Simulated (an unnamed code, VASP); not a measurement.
# TaSe2: VASP beside the unnamed code, part 2 of 2

One calculation is typed for both programs; each brings its own data sets. How far apart do they land? Of the first pair: The structure shown is the start of the unnamed-code relaxation below; VASP solves that cell, so the two are compared at the walk's first step.

VASP 6.6.1 and the unnamed code.

So far: Starting point; the unnamed code: relaxation, PBE; VASP: single point, PBE, start cell, pair 1.

## (3) VASP: single point, PBE, start cell, pair 1 (continued)

Level of this step: PBE; plane waves and PAW (Ta_pv, Se) (VASP).

Numbers of over 12 decimals in the logs are rounded to 6 here.

From OUTCAR (step 3):

```text
ion  position               nearest neighbor table
   1  0.000  0.000  0.318-   3 2.61   3 2.61   3 2.61   2 2.61   2 2.61   2 2.61
   2  0.333  0.667  0.370-   1 2.61   1 2.61   1 2.61
   3  0.667  0.333  0.267-   1 2.61   1 2.61   1 2.61

  LATTYP: Found a hexagonal cell.
 ALAT       =     3.6540000000
 C/A-ratio  =     8.1956502463

 Subroutine GETGRP returns: Found 12 space group operations
 (whereof  6 operations were pure point group operations)

The static configuration has the point symmetry C_3v.
 The point group associated with its full space group is D_3d.

 Found      7 irreducible k-points:

   k-points           NKPTS =      7   k-points in BZ     NKDIM =      7   number of bands    NBANDS=     17

   dimension x,y,z NGX =    24 NGY =   24 NGZ =  196
   dimension x,y,z NGXF=    48 NGYF=   48 NGZF=  392

   ENCUT  =  400.0 eV  29.40 Ry    5.42 a.u.   5.96  5.96 48.84*2*pi/ulx,y,z

   NELECT =      23.0000    total number of electrons

 k-points in reciprocal lattice and weights: Automatic mesh
   0.00000000  0.00000000  0.00000000       0.028
   0.16666667  0.00000000  0.00000000       0.167
   0.33333333  0.00000000  0.00000000       0.167
   0.50000000  0.00000000  0.00000000       0.083
   0.16666667  0.16666667  0.00000000       0.167
   0.33333333  0.16666667  0.00000000       0.333
   0.33333333  0.33333333  0.00000000       0.056

 dipolmoment           0.000000      0.000000     -0.000004 electrons x Angstroem

 average (electrostatic) potential at core
       1 -46.9345       2 -61.4556       3 -61.4555

 E-fermi :  -2.7220

 k-point     1 :       0.0000    0.0000    0.0000
  band No.  band energies     occupation
    ...
      9      -4.9742      2.00000
     10      -3.5339      2.00000
     11      -3.5339      2.00000
     12      -2.9982      2.00000
     13      -2.9982      2.00000
     14      -2.3708      0.00000
     15       0.7445      0.00000
     16       1.0575      0.00000
     17       1.0575      0.00000

 k-point     2 :       0.1667    0.0000    0.0000
  band No.  band energies     occupation
    ...
      8      -6.4646      2.00000
      9      -5.5707      2.00000
     10      -4.5101      2.00000
     11      -4.4866      2.00000
     12      -3.0306      2.00000
     13      -2.0092      0.00000
     14      -1.6628      0.00000
     15      -0.0152      0.00000
     16       0.8803      0.00000
     17       1.6196      0.00000

 k-point     3 :       0.3333    0.0000    0.0000
  band No.  band energies     occupation
    ...
      8      -6.8443      2.00000
      9      -6.3903      2.00000
     10      -5.0199      2.00000
     11      -4.9315      2.00000
     12      -3.5039      2.00000
     13      -1.5021      0.00000
     14      -1.1424      0.00000
     15       0.7023      0.00000
     16       1.0856      0.00000
     17       1.9850      0.00000

  Total       -1.2280303     -1.2280304      1.5957502      0.0000000     -0.0000000     -0.0000000
  in kB       -5.6819834     -5.6819841      7.3833897      0.0000000     -0.0000000     -0.0000000
  external PRESSURE =      -1.3268593 kB  Pullay stress =       0.0000000 kB

  energy-cutoff  :      400.00
  volume of cell :      346.27
      direct lattice vectors                 reciprocal lattice vectors
     3.654000000  0.000000000  0.000000000     0.273672687  0.158004991  0.000000000
    -1.827000000  3.164457000  0.000000000     0.000000000  0.316009982  0.000000000
     0.000000000  0.000000000 29.946906000     0.000000000  0.000000000  0.033392431

 POSITION                                       TOTAL-FORCE (eV/Angst)
 -----------------------------------------------------------------------------------
      0.00000      0.00000      9.53673         0.000000      0.000000      0.000000
     -0.00000      2.10964     11.07345        -0.000000      0.000000      0.526793
      1.82700      1.05482      8.00000         0.000000     -0.000000     -0.526793
 -----------------------------------------------------------------------------------
    total drift:                                0.000000     -0.000000     -0.000651

  FREE ENERGIE OF THE ION-ELECTRON SYSTEM (eV)
  ---------------------------------------------------
  free  energy   TOTEN  =       -21.0529345260 eV

  energy  without entropy=      -21.0487366647  energy(sigma->0) =      -21.05083560

 vacuum level on the upper side and lower side of the slab         1.815         1.815

 total charge
# of ion       s       p       d       tot
------------------------------------------
    1        0.305   6.165   2.220   8.690
    2        1.466   2.375   0.050   3.891
    3        1.466   2.375   0.050   3.891
--------------------------------------------------
tot          3.237  10.914   2.320  16.471

[... 3 further parts left out ...]
```

## (4) Differences

Known differences besides the potentials themselves: the unnamed code cuts the interaction across the vacuum, VASP repeats the sheet with a dipole correction (LDIPOL); the data sets hold 45 valence electrons in the unnamed code (on its default PAW (the set named soft_2) files) and 23 in VASP; the cutoff is 420 eV in the unnamed code and 400 eV in VASP. Total energies have different zeros and are not compared.

Forces (eV/Å; atoms numbered as in POSCAR):

```
atom       unnamed x, y, z          VASP x, y, z
 Ta1   0.000, 0.000, 0.000   0.000, 0.000, 0.000
 Se2   0.000, 0.000, 0.501   0.000, 0.000, 0.527
 Se3  0.000, 0.000, -0.501  0.000, 0.000, -0.527
```

The forces differ by 12 meV/Å r.m.s., which is 4.9 % of the r.m.s. force of 0.248 eV/Å (both taken over all components). Where the cell holds vacuum, a pressure given here is an average over it and none of the material.

## (5) the unnamed code: relaxation, PBE

This run makes the geometry at which the two programs are then compared.

The structure compared here is the end of the unnamed-code relaxation.

This is the run of step 2 again, met here at its other cell.

## (6) VASP: single point, PBE, relaxed cell, pair 2

The same cell, functional, mesh and smearing now go to VASP, with its own data sets.

The input, INCAR:

```
SYSTEM = TaSe2
PREC = Accurate
ENCUT = 400
EDIFF = 1E-06
NELM = 120
ISMEAR = -1
SIGMA = 0.02
LREAL = .FALSE.
ALGO = Normal
GGA = PE
NBANDS = 17
LASPH = .TRUE.
LORBIT = 11
LWAVE = .FALSE.
LCHARG = .FALSE.
ISIF = 2
LDIPOL = .TRUE.
IDIPOL = 3
DIPOL = 0.5 0.5 0.318
LVHAR = .TRUE.
GGA_COMPAT = .FALSE.
NELMDL = -8
```

The input, POSCAR:

```
TaSe2
1.0
    3.5298705359      0.0000000000      0.0000000000
   -1.7649352680      3.0569575562      0.0000000000
    0.0000000000      0.0000000000     29.9469055630
Ta Se
1 2
Direct
    0.0000000000      0.0000000000      0.3184544851
    0.3333333333      0.6666666667      0.3729019953
    0.6666666667      0.3333333333      0.2640069748
```

The input, KPOINTS:

```
Automatic mesh
0
Gamma
6 6 1
0 0 0
```

The projector-augmented-wave data sets are Ta_pv and Se (PBE family, release 64).

Launch:

```sh
mpirun -np 1 vasp_std
```

The program printed:

```text
[... set-up lines as in an earlier step ...]
 entering main loop
       N       E                     dE             d eps       ncg     rms          rms(c)
DAV:   1     0.114746477410E+03    0.11475E+03   -0.86476E+03   310   0.766E+02
DAV:   2    -0.985829717719E+01   -0.12460E+03   -0.12264E+03   318   0.171E+02
DAV:   3    -0.222473960229E+02   -0.12389E+02   -0.12301E+02   344   0.550E+01
DAV:   4    -0.224083130168E+02   -0.16092E+00   -0.16070E+00   307   0.755E+00
[...]
DAV:  23    -0.211448466182E+02   -0.66940E-05   -0.30935E-07   230   0.123E-03    0.273E-04
DAV:  24    -0.211448502612E+02   -0.36430E-05   -0.11158E-07   240   0.918E-04    0.214E-04
DAV:  25    -0.211448512354E+02   -0.97416E-06   -0.12383E-08   224   0.337E-04
   1 F= -.21144851E+02 E0= -.21142368E+02  d E =-.496635E-02
```

Parts of OUTCAR (step 6):

```text
  Total        0.0562653      0.0562653      0.0542040     -0.0000000      0.0000000     -0.0000000
  in kB        0.2789657      0.2789657      0.2687457     -0.0000000      0.0000000     -0.0000000
  external PRESSURE =       0.2755591 kB  Pullay stress =       0.0000000 kB

 POSITION                                       TOTAL-FORCE (eV/Angst)
 -----------------------------------------------------------------------------------
      0.00000      0.00000      9.53673         0.000000      0.000000     -0.000000
     -0.00000      2.03797     11.16726        -0.000000      0.000000      0.024074
      1.76494      1.01899      7.90619         0.000000     -0.000000     -0.024074
 -----------------------------------------------------------------------------------
    total drift:                               -0.000000      0.000000      0.000054

  FREE ENERGIE OF THE ION-ELECTRON SYSTEM (eV)
  ---------------------------------------------------
  free  energy   TOTEN  =       -21.1448512354 eV

  energy  without entropy=      -21.1398848900  energy(sigma->0) =      -21.14236806

[... 1 part as in an earlier step ...]

[... 2 further parts left out ...]
[key lines of the parts left out:]
E-fermi :  -2.5426
```

## (7) Differences

What differs besides the data sets and the points named for the pairs above, as far as they apply: the data sets hold 45 valence electrons in the unnamed code (on its default PAW (the set named soft_2) files) and 23 in VASP. Total energies have different zeros and are not compared.

The largest component of a force difference here is 26 meV/Å. Where the cell holds vacuum, a pressure given here is an average over it and none of the material.

## (8) Summary of results

```json
{
  "r.m.s. force difference (single point, PBE, start cell, pair 1)": "4.9 % of the r.m.s. force",
  "r.m.s. force difference (single point, PBE, relaxed cell, pair 2)": "12 meV/Å"
}
```

What this shows: The r.m.s. force difference is 4.9 % of the r.m.s. force (single point, PBE, start cell, pair 1), beyond the 3 % picked in this series as the mark of a large difference. The data sets hold unlike numbers of valence electrons (45 in the unnamed code and 23 in VASP), so part of the differences may come from the potentials. What causes the difference of the single point, PBE, start cell, pair 1 pair stays open here. What causes the difference of the single point, PBE, relaxed cell, pair 2 pair stays open here. How closely two codes agree says nothing of how well the functional describes the real material.

[Lines on the potential files, build, host, timing and source positions are cut from VASP's logs without a mark.]

[Logs are printed without paths, hosts, clocks, repeated set-up lines and the standing remarks that a program may print on its own settings, such as how far it seeks lower states.]

[Hosts, paths, dates, database ids (printed as entryN), source tags and the programs' standing remarks are cut or masked in the printed files.]

[VASP runs that did not converge can be left out without a line of their own.]
